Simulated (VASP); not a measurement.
OSZICAR of a VASP run on AlSb (zinc blende):

**OSZICAR**
```
       N       E                     dE             d eps       ncg     rms          rms(c)
DAV:   1     0.122857332795E+02    0.12286E+02   -0.19794E+03  2256   0.192E+02
DAV:   2    -0.829303362955E+01   -0.20579E+02   -0.19786E+02  2808   0.495E+01
DAV:   3    -0.898491136437E+01   -0.69188E+00   -0.68879E+00  2928   0.804E+00
DAV:   4    -0.899198288521E+01   -0.70715E-02   -0.70709E-02  2568   0.947E-01
DAV:   5    -0.899210954868E+01   -0.12666E-03   -0.12666E-03  2960   0.123E-01    0.333E+00
DAV:   6    -0.890184231788E+01    0.90267E-01   -0.61650E-02  2720   0.501E-01    0.202E+00
DAV:   7    -0.886898094603E+01    0.32861E-01   -0.62926E-02  2808   0.556E-01    0.390E-01
DAV:   8    -0.886894749115E+01    0.33455E-04   -0.50971E-03  2560   0.184E-01    0.179E-01
DAV:   9    -0.886910815792E+01   -0.16067E-03   -0.26915E-04  2936   0.466E-02    0.458E-02
DAV:  10    -0.886911920231E+01   -0.11044E-04   -0.24976E-05  2560   0.124E-02    0.279E-02
DAV:  11    -0.886912438901E+01   -0.51867E-05   -0.51744E-06  2800   0.673E-03    0.152E-02
DAV:  12    -0.886912408078E+01    0.30823E-06   -0.57462E-07  2608   0.193E-03    0.112E-03
DAV:  13    -0.886912409668E+01   -0.15896E-07   -0.15888E-07  2840   0.106E-03
   1 F= -.88691241E+01 E0= -.88691241E+01  d E =-.867728E-24
 imaginary and real dielectric function
```

Question: Which electronic solver shows in the log?

Answer: It is blocked Davidson (ALGO = Normal, or the opening steps of other solvers). The INCAR had ALGO = Normal.

Question: Can the final energy be trusted as converged?

Answer: Self-consistency was reached. It stopped with EDIFF = 1E-7, NELM = 100 (PBEsol GGA, plane waves, VASP's PBE PAW potentials (set 64)). The dielectric response may not be converged in the k-mesh; for small gaps it tends to come out too large.

The compound is AlSb in the zinc blende structure. It was relaxed first.
